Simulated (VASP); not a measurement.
All values below come from AM05 GGA, VASP's PBE PAW potentials (set 64) (plane waves; VASP 6.6.1).

The input files of a VASP run:

**KPOINTS**
```
kpoints
0
Gamma
 6 6 3
```

### POSCAR
```
HfS2
1.0
  1.8002870562  -3.1181884393   0.0000000000
  1.8002870562   3.1181884393   0.0000000000
  0.0000000000   0.0000000000   6.5793828552
Hf S
1 2
direct
  0.0000000000   0.0000000000   0.0000000000
  0.3333330000   0.6666670000   0.2185043495
  0.6666670000   0.3333330000   0.7814956505
```

INCAR:
```
ALGO=Normal
EDIFF=1E-6
EDIFFG=-0.02
ENCUT=520
GGA=AM
IBRION=2
ISIF=3
ISMEAR=0
LASPH=T
LCHARG=F
LMAXMIX=6
LREAL=F
LWAVE=F
NELM=100
NSW=60
PREC=Accurate
SIGMA=0.05
SYSTEM=HfS2
```

POTCAR, in this order: Hf_pv S (PBE.64 set). Program: vasp_std.

Without a dispersion term in the relaxation, distances and binding between the weakly bound layers, chains or molecules are unreliable, and so is what depends on them.

### Question
What does the run give for the energy per atom (σ→0)?

### Answer

```json
{
 "energy per atom (σ→0)": "-7.780 eV/atom"
}
```

### OSZICAR
```
...
       N       E                     dE             d eps       ncg     rms          rms(c)
DAV:   1    -0.233396108279E+02   -0.23016E-03   -0.85356E-03   552   0.621E-01    0.812E-02
DAV:   2    -0.233394885078E+02    0.12232E-03   -0.45516E-04   643   0.148E-01    0.522E-02
DAV:   3    -0.233394672315E+02    0.21276E-04   -0.54518E-05   689   0.423E-02    0.227E-02
DAV:   4    -0.233394619447E+02    0.52868E-05   -0.73752E-06   685   0.161E-02    0.122E-02
DAV:   5    -0.233394600477E+02    0.18970E-05   -0.50092E-06   657   0.131E-02    0.523E-03
DAV:   6    -0.233394601655E+02   -0.11783E-06   -0.37843E-07   367   0.472E-03
   2 F= -.23339460E+02 E0= -.23339460E+02  d E =-.793093E-04
```

The compound is HfS2 in the 1T layered structure. This run relaxes it. Symmetry was kept, so distortions that lower it aren't found. The start is the result of an earlier pass.
